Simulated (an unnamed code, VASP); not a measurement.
# Co2Ru (Co-Ru-Co stack, (111) layers) in two plane-wave programs

Aim: how closely do two programs agree when they are given the same cell, functional and k mesh? The cell is taken from a series of runs on this material, whose earlier steps may have relaxed, scaled, displaced or heated it; both programs get it as it stands.

Program: the unnamed code. Level of theory: plane waves, with VASP 6.6.1 beside it; LDA. Results are calculated unless marked as measured.

## Step 1: Starting point

The cell holds 3 atoms: 2 Co and 1 Ru. Cell: a = 2.508 Å, b = 2.508 Å, c = 32.529 Å, α = 90.0°, β = 90.0°, γ = 120.0°. It derives from Co2Ru. Vacuum lies along c.

## Step 2: unnamed code: zone-centre phonons, LDA

The unnamed code runs on its PAW soft_1 files.

Second derivatives magnify differences that forces hide, and they need a tight electronic threshold.

input.yaml reads:

```yaml
crystal:
  lattice:
    - [2.508006452, 0.0, 0.0]
    - [-1.254003226, 2.1719973003, 0.0]
    - [0.0, 0.0, 32.5290788497]
  atoms:
    - { symbol: Co, position: [0.0, 0.0, 0.1743505185], spin: 1.26 }
    - { symbol: Ru, position: [0.3333333333, 0.6666666667, 0.2361662325], spin: 0.15 }
    - { symbol: Co, position: [0.6666666667, 0.3333333333, 0.2979819466], spin: 1.26 }
  periodic: [true, true, false]
kpoints:
  mp_grid: { grid: [8, 8, 1] }
hamiltonian:
  xc: lda
  pseudopotentials: { kind: paw, paw: { folder: soft_1 }, xc_functional: pbe }
scf:
  occupations: { method: gaussian, width: 0.15 }
output:
  eigenvalues: true
  populations: true
magnetization:
  spin_polarized: true
phonons:
  method: dfpt
  qmesh: [2, 2, 1]
  temperatures: { t_max: 1000, t_step: 50 }
  qpath:
    path:
      - [0.0, 0.0, 0.0]
      - [0.5, 0.0, 0.0]
      - [0.33333333, 0.33333333, 0.0]
      - [0.0, 0.0, 0.0]
    npoints: 10
```

Started as:

```bash
> dft run input.yaml --threads 4 --pin off --max-ram 12288MiB --backend cpu --events-out ev --progress --plain --runs-dir out
```

Numbers of over 12 decimals in the logs are rounded to 6 here.

What it wrote:

```text
Warning: crystal.symmetry: narrowed to the stabiliser of the run's FFT grids — unitary ops 12 → 6. A phonons.method: dfpt run fills in the rows of the dynamical matrix that it does not solve by its symmetry operations, which is exact only for operations that map its FFT grids onto themselves: filled in by any other, the frequencies could depend on the order in which like atoms are typed, or, by more than the grids' own error, on where the crystal sits among the grids' points. Excluded: 6 operations. The run can therefore solve more perturbations, solve them on more k-points, or both, and cost more. [rest of the remark cut]
Engine: dft, aarch64-unknown-linux-gnu
Pseudopotentials: kind: paw
Pseudopotential: Co, paw, valence charge 17, recommended cutoff 420 eV (normal), soft_1/Co.paw
Pseudopotential: Ru, paw, valence charge 16, recommended cutoff 420 eV (normal), soft_1/Ru.paw
Functional definition: SPW92
  exchange = slater_x
  correlation = pw_c
Crystal: 3 atoms, lattice volume = 177.198 Å³
Basis set: ecut = 420 eV, 3475 PW (Γ), exchange–correlation on 36×36×450 points (8 copies of the dense FFT grid, shifted against one another)
Bands: 32, of which v1, the nominal top of the filled ones, is band 25 counted from 1 (24 counted from 0)
Symmetry: 12 space group operations
Space group: P-3m1 (ITA 164), of the structure as read, at distance tolerance 5.6e-5 Å
Magnetic group: BNS 164.85 (UNI 1315), of the structure as read, at distance tolerance 5.6e-5 Å
k-points: 10 of 64
Non-local potential: Co, projectors of the file, l = 0: 3, l = 1: 2, l = 2: 3, l = 3: 1
Non-local potential: Ru, projectors of the file, l = 0: 3, l = 1: 2, l = 2: 2, l = 3: 1
PAW form: soft (Blöchl's): semilocal exchange-correlation on the pseudo side does not see the compensation charge
PAW frozen core: Co, regenerated for the run's functional, and the local potential with it (the file was generated under x = pbe(κ = 0.804, μ = 0.219515), c = pbe(β = 0.066725))
PAW frozen core: Ru, regenerated for the run's functional, and the local potential with it (the file was generated under x = pbe(κ = 0.804, μ = 0.219515), c = pbe(β = 0.066725))
PAW one-centre angular grid: Co, 590 points (default); XC on 64 Gauss nodes
PAW one-centre angular grid: Ru, 590 points (default); XC on 64 Gauss nodes
Initial density: superposition of atomic densities (neutral atoms: chi_scale 0, normalization atom)
Starting moments: Σ|m| = 2.67 μB on 3 of 3 sites
Initial wavefunctions: pseudopotential atomic-orbital guess
Functional: x = slater, c = lda
SCF 1 converged in 20 iterations: F = -15881.349122 eV  dr2 = 2.70e-13
  greatest PAW one-centre occupation: 1.002 electrons in one spin orbital (limit 2), on the Co atom at site 2 (counted from 0), in its partial waves of l = 1
Symmetry: 6 space group operations
k-points: 10 of 64 (time reversal used)
[...]
SCF 2 converged in 11 iterations: F = -15881.433275 eV  dr2 = 2.55e-8
SCF 3 converged in 2 iterations: F = -15881.433275 eV  dr2 = 1.34e-8
Stability of the state it starts from, as read at its close in the collinear treatment: not read negative (lowest Ritz value 0.45 of the free energy's curvature over one without interaction, by its minimisation under the symmetry group of the SCF that read it); nothing settles its magnetic order
Starting moments: Σ|m| = 2.88 μB on 2 of 3 sites; this step starts from the density that it was given
iter 1 solved again at ethr=4.43e-6 eV; its pass at ethr=3.10e-3 eV (dr2=2.21e-3 eV) is discarded
SCF iter   1: F=—  HF=-15881.433387 eV  |F-HF|=—  |Δ(HF+E_count)|=         —  Δρ=7.07e-6 (↑7.07e-6 ↓6.55e-6)  dr2=2.33e-7  dr2_m=8.12e-10  M=-0.000 μB ∫|m|=3.078 μB  β_m=0.30  ethr=4.43e-6  ⟨swp⟩=4.8  Hψ=7349  notcnv=0
eigensolver tolerance schedule: the retry pair's looser diagonalisation over-reported the residual by 9502.37 of it (diagonalisation noise at an unbounded share of the residual, at the tolerance the schedule requests for it); recorded, not acted on — ethr = c·dr2/N_el stays at c = 1.0e-1
preconditioner: auto → LDOS  [metal: Δε(μ)=0.060 eV  Ē_g=6.127 eV  σ=0.150 eV  W_gap=0.22  n_scr=22 (ndim 8)  ℏωp=14.2 eV  f_vac=0.760  D(μ)=4.03/eV (n_scr^D=20)]
spin=Collinear: LDOS preconditioning applied to the charge; magnetization (m = ρ↑ − ρ↓) channel mixes plain (no charge-response kernel on spin).
SCF iter   2: F=—  HF=-15881.433275 eV  |F-HF|=—  |Δ(HF+E_count)|=   1.11e-4  Δρ=5.90e-6 (↑5.90e-6 ↓5.12e-6)  dr2=1.46e-7  dr2_m=1.11e-9  M=-0.000 μB ∫|m|=3.078 μB  β_m=0.23  ethr=4.66e-10  ⟨swp⟩=6.9  Hψ=2853  notcnv=0
SCF iter   3: F=—  HF=-15881.433275 eV  |F-HF|=—  |Δ(HF+E_count)|=  6.18e-10  Δρ=3.47e-6 (↑3.47e-6 ↓2.85e-6)  dr2=5.28e-8  dr2_m=3.26e-10  M=-0.000 μB ∫|m|=3.078 μB  β_m=0.43  ethr=2.91e-10  ⟨swp⟩=1.8  Hψ=769  notcnv=0
SCF iter   4: F=—  HF=-15881.433275 eV  |F-HF|=—  |Δ(HF+E_count)|=   1.99e-9  Δρ=4.54e-7 (↑4.54e-7 ↓4.27e-7)  dr2=2.02e-9  dr2_m=1.59e-11  M=-0.000 μB ∫|m|=3.078 μB  β_m=0.51  ethr=1.06e-10  ⟨swp⟩=3.5  Hψ=1373  notcnv=0
SCF iter   5: F=—  HF=-15881.433275 eV  |F-HF|=—  |Δ(HF+E_count)|=   3.48e-9  Δρ=8.12e-7 (↑8.12e-7 ↓8.03e-7)  dr2=3.86e-9  dr2_m=3.94e-11  M=-0.000 μB ∫|m|=3.078 μB  β_m=0.51  ethr=4.04e-12  ⟨swp⟩=3.6  Hψ=1536  notcnv=0
SCF iter   6: F=—  HF=-15881.433275 eV  |F-HF|=—  |Δ(HF+E_count)|=   1.83e-9  Δρ=6.00e-7 (↑5.34e-7 ↓6.00e-7)  dr2=1.76e-9  dr2_m=1.03e-11  M=-0.000 μB ∫|m|=3.078 μB  β_m=0.38  ethr=4.04e-12  ⟨swp⟩=1.8  Hψ=772  notcnv=0
SCF iter   7: F=—  HF=-15881.433275 eV  |F-HF|=—  |Δ(HF+E_count)|=   2.66e-9  Δρ=5.21e-7 (↑4.72e-7 ↓5.21e-7)  dr2=1.22e-9  dr2_m=5.37e-12  M=-0.000 μB ∫|m|=3.078 μB  β_m=0.69  ethr=3.51e-12  ⟨swp⟩=1.6  Hψ=752  notcnv=0
SCF iter   8: F=—  HF=-15881.433275 eV  |F-HF|=—  |Δ(HF+E_count)|=   1.43e-9  Δρ=2.74e-7 (↑2.42e-7 ↓2.74e-7)  dr2=3.14e-10  dr2_m=2.02e-12  M=-0.000 μB ∫|m|=3.078 μB  β_m=0.72  ethr=2.43e-12  ⟨swp⟩=2.4  Hψ=927  notcnv=0
SCF iter   9: F=—  HF=-15881.433275 eV  |F-HF|=—  |Δ(HF+E_count)|=  2.26e-10  Δρ=1.01e-7 (↑1.01e-7 ↓7.71e-8)  dr2=3.29e-11  dr2_m=1.10e-12  M=0.000 μB ∫|m|=3.078 μB  β_m=0.74  ethr=1.00e-12  ⟨swp⟩=2.6  Hψ=1036  notcnv=0
SCF iter  10: F=-15881.433275 eV  HF=-15881.433275 eV  |F-HF|=5.82e-11  |Δ(HF+E_count)|=  5.82e-11  Δρ=3.93e-8 (↑3.93e-8 ↓2.95e-8)  dr2=4.54e-12  dr2_m=9.50e-13  M=0.000 μB ∫|m|=3.078 μB  ethr=1.00e-12  ⟨swp⟩=14.0  Hψ=5018  notcnv=0
SCF 4 converged in 10 iterations: F = -15881.433275 eV  dr2 = 4.54e-12
  greatest PAW one-centre occupation: 1.002 electrons in one spin orbital (limit 2), on the Co atom at site 0 (counted from 0), in its partial waves of l = 1
phonons: the bands overlap, so this run is a metal and interpolates without the dipole-dipole term. If the crystal is really an insulator or semiconductor, its LO-TO splitting is missing
NSCF: frozen V_eff on 10 k-points
WARN: eigensolver did not converge (σ=↑ k=0): 1 band(s) unlocked after 2 eigensolves, warm-restarted (20 sweeps on the last) at ethr=1.98e-12 eV (storage-precision floor; scheduled 1.00e-12 eV) (lowest unlocked band 31, counted from 0; max residual 7.25e-4 eV among the unlocked bands, 7.25e-4 eV over every band; other slots of this pass that fall short are told together in one closing line; warning suppressed until the next SCF loop or pass starts)
WARN: eigensolver did not converge in 16 slots of this pass, the one above among them; of largest residual over every band (σ=↓ k=9): 1 band(s) unlocked (lowest unlocked band 31, counted from 0; max residual 2.34e-3 eV among the unlocked bands, 2.34e-3 eV over every band); of lowest unlocked band (σ=↑ k=0): band 31
NSCF: frozen V_eff on 21 k-points
DFPT response loops at q = (0, 0, 0) (fractional): preconditioner auto → none (partly filled bands, converged f_vac=0.760); β = 0.30; Broyden in place of MSR1
NSCF: frozen V_eff on 42 k-points
DFPT response loops at q = (0, -0.5, 0) (fractional): preconditioner auto → none (partly filled bands, converged f_vac=0.760); β = 0.30; Anderson in place of MSR1
SCF converged after 10 iterations
Magnetization: 0.0000 μB (25.0000 up, 25.0000 down)
Absolute magnetization: 3.0825 μB (∫|ρ↑−ρ↓|, with the PAW one-centre terms)
Spin contamination: 1.2910 ħ² per cell (⟨S²⟩ above its minimum at these occupations)
Per-site moments (μB) at R_I (Å): [(1.441959, 1.022139), (2.4895169497769777e-8, 1.022139), (-1.441958, 1.022139)]
Free energy (F): -15881.433275 eV
Harris-Foulkes:  -15881.433275 eV  (|F-HF|=5.82e-11)
Internal energy: -15881.387894 eV  (E = F + TS)
E sigma→0 (E₀):  -15881.410585 eV
Entropy (-TS):   -0.045381 eV (-15.127 meV/atom)
Fermi energy:    -5.266733 eV
--- Per-component energies (eV) ---
  E_band       = -1810.978167
  E_kinetic    = 1049.564145
  E_local      = -263148.736616  (includes V_loc(G=0)·N_el)
  E_nonlocal   = 1298.455851
  E_hartree    = 130421.697350
  E_xc         = -352.569601
  E_vxc        = -451.683878  (∫ρ·V_xc dr)
  E_paw        = -6400.085489  (= ΣΔE_a)
  E_vpaw       = -1401.972939  (= ΣTr[D̂ρ^β])
  E_aug_tail   = 0.000569  (compensation charges beyond the density's cutoff)
  E_ewald      = 121248.877710
  E_core_change = 1.408187  (= ΣΔE_core)
  E_smearing   = -0.045381  (= −TS)
  E_closure    = 0.000000  (closes the sum)
  Σ components = -15881.433275   (vs F -15881.433275, Δ=0.00e0)
--- Band table (eV; the first three rows and the last of 20) ---
  k-point 0 ↑: bands = [... 21 lower, -6.5825, -6.5825, -6.2684, -6.2684, -6.0435, -5.2256, -5.2256, -4.7535, ... 3 higher]
  k-point 1 ↑: bands = [... 21 lower, -6.8720, -6.5901, -6.5633, -6.0949, -6.0176, -5.5067, -5.2857, -4.6112, ... 3 higher]
  k-point 2 ↑: bands = [... 21 lower, -6.7434, -6.5278, -6.1961, -6.1691, -5.5680, -5.1705, -5.0489, -4.2083, ... 3 higher]
  k-point 9 ↓: bands = [... 21 lower, -6.5644, -6.3933, -5.9033, -5.2232, -4.7159, -4.2193, -0.1984, 0.6877, ... 3 higher]
--- Phonons (Γ-DFPT): 6 representative perturbations + reference (Σ response iterations 22) ---
  ASR residual: 4.204e-5 → 0.000e0 eV/Å²; symmetrization residual: 6.268e-6 eV/Å²
  ASR residual per site (eV/Å²): 4.20e-5 3.34e-5 7.73e-6
  Γ frequencies (cm⁻¹): 0.00 0.00 0.00 108.58 108.58 142.57 142.57 214.26 256.68
--- Phonons (arbitrary-q DFPT): 2 irreducible q on the 2×2×1 mesh ---
  q = [0.0000, 0.0000, 0.0000] (star 1, of the zone-centre solve; hermiticity 9.51e-7, symmetrization 2.42e-12): -0.00 0.00 0.00 108.58 108.58 142.57 142.57 214.26 256.68
  q = [0.0000, -0.5000, 0.0000] (star 3, 9 solved perturbations in 189 linear systems a pass and spin channel, the states on 21 of 64 k-point pairs; hermiticity 1.60e-7, symmetrization 6.48e-14): 102.30 137.61 158.44 201.26 206.43 209.05 211.76 243.15 306.73
  sum rule: each row above includes the acoustic sum rule's correction from the zone centre's row sums; it moved no ω² by more than (0.44 cm⁻¹)²
  mesh force constants: q→R imaginary residual 1.09e-17; ASR residual 4.204e-5 → 0.000e0 eV/Å²; symmetrization residual 1.421e-14 eV/Å²
  interpolated dispersion: 31 rows × 9 modes
  density of states and harmonic sums: on the 28×28×1 q-mesh, interpolated from the force constants of a 2×2×1 supercell (no non-analytic term)
  largest difference from the sums on the solved wave vectors: F 1.39e-1 eV, S 2.03e-4 and C_V 6.43e-5 eV/K
  zero-point energy: 0.101363 eV/cell   skipped modes (ω ≤ 0): 3   left out of the sums: 4.25e-4 of the cell's modes: C_V's classical limit lies that fraction below 3 k_B per atom; for a crystal, a wire or a layer, F and S can be off by more, and a phonons.interpolated_qmesh denser along its periods is the remedy for the sampling
--- Löwdin populations: 3 sites ---
  site symbol       q [e]    m [muB]
     0     Co     16.7022     1.4673
     1     Ru     16.0836     0.0000
     2     Co     16.7022    -1.4673
  spilling = 0.010239 (of n_electrons = 50.000000)
```

Wall time 2.8 min (4 threads of Arm Neoverse V1, shared host); peak memory 1.9 GiB.

The column dr2 measures how far the density is from self-consistency, as an energy; F and HF (Harris–Foulkes) agree once it is small.

(Part 1 of 2 ends here.)

[Lines on the potential files, build, host, timing and source positions are cut from VASP's logs without a mark.]

[Logs are printed without paths, hosts, clocks, repeated set-up lines and the standing remarks that a program may print on its own settings, such as how far it seeks lower states.]

[Hosts, paths, dates, database ids (printed as entryN), source tags and the programs' standing remarks are cut or masked in the printed files.]

[VASP runs that did not converge can be left out without a line of their own.]
